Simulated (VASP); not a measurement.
# CsBa3C3: relaxation of cell and atoms with PBE

The system is CsBa3C3.

```
Cs Ba C
1.0
     5.92082    0.00000    0.00000
     0.00000    5.92082    0.00000
     0.00000    0.00000    5.92082
Cs Ba C
1 3 3
Direct
  0.00000 0.00000 0.00000
  0.50000 0.00000 0.00000
  0.00000 0.50000 0.00000
  0.00000 0.00000 0.50000
  0.00000 0.50000 0.50000
  0.50000 0.00000 0.50000
  0.50000 0.50000 0.00000
```

The cell was built by a generator and needn't be a form met in nature.

The cell isn't the ideal one: species swapped into the Ca3PCl3 type (Pm-3m, No. 221).

```
Program                : VASP 6.6.1
Task                   : relaxation of cell and atoms
Functional             : PBE
Potentials or basis    : VASP PAW PBE potentials, release 64 (Cs_sv, Ba_sv, C)
Cutoff                 : 600 eV
k mesh                 : 4 × 4 × 4
Occupations            : gaussian, width 0.1 eV
Spin                   : no spin polarisation
Dipole correction      : no
Further INCAR settings : ALGO = Fast; EDIFF = 1e-06; IBRION = 2; EDIFFG = -0.04; NSW = 90; ISIF = 3
```

```yaml
Relaxed_volume: 34.69 Å³/atom
Relaxed_cell: a = 6.239 Å, b = 6.239 Å, c = 6.239 Å, α = 90.00°, β = 90.00°, γ = 90.00°
Space_group_after_relaxing_to_0.05_Å: Pm-3m (No. 221)
Energy_gained_by_relaxing: 85.9 meV/atom
Ionic_steps: 3
Pressure_after_relaxing: 0.0 GPa
Band_gap_on_the_k_mesh: none (metal or under the smearing width)
```

Step by step:
| step | energy change (eV) | largest force (eV/Å) | pressure (GPa) | volume (Å³) |
| --- | --- | --- | --- | --- |
| 1 | 0.0000 | 0.0000 | 6.35 | 207.56 |
| 2 | -0.6001 | 0.0000 | -0.21 | 244.90 |
| 3 | -0.6012 | 0.0000 | 0.02 | 242.85 |

Final structure:
```
CELL_PARAMETERS angstrom
6.23898 0.00000 0.00000
0.00000 6.23898 0.00000
0.00000 0.00000 6.23898
ATOMIC_POSITIONS crystal
Cs 0.00000 0.00000 0.00000
Ba 0.50000 0.00000 0.00000
Ba 0.00000 0.50000 0.00000
Ba 0.00000 0.00000 0.50000
C 0.00000 0.50000 0.50000
C 0.50000 0.00000 0.50000
C 0.50000 0.50000 0.00000
```

Levels at points of the mesh, in eV from the Fermi level:
```csv
k point,band 23,band 24,band 25,band 26,band 27,band 28,band 29,band 30
"(0.00, 0.00, 0.00)",0.03,0.03,0.03,0.56,0.56,0.56,0.73,0.73
"(0.50, 0.00, 0.00)",-0.43,-0.37,0.28,0.43,0.43,0.44,0.44,1.00
"(0.50, 0.50, 0.00)",-0.47,-0.47,-0.19,-0.19,-0.07,0.85,1.19,1.70
"(0.50, 0.50, 0.50)",-1.07,-0.65,-0.65,-0.65,0.71,0.71,2.53,2.53
```

Wall time 7.1 min on 1 thread of Intel(R) Xeon(R) Platinum 8488C (Sapphire Rapids), with other jobs on the host, peak memory 0.38 GiB.

Caveat: the volume moved by over 15 % at a fixed basis, so the end points are rough. The run has no spin-orbit coupling, so splittings on Ba, Cs are missing.
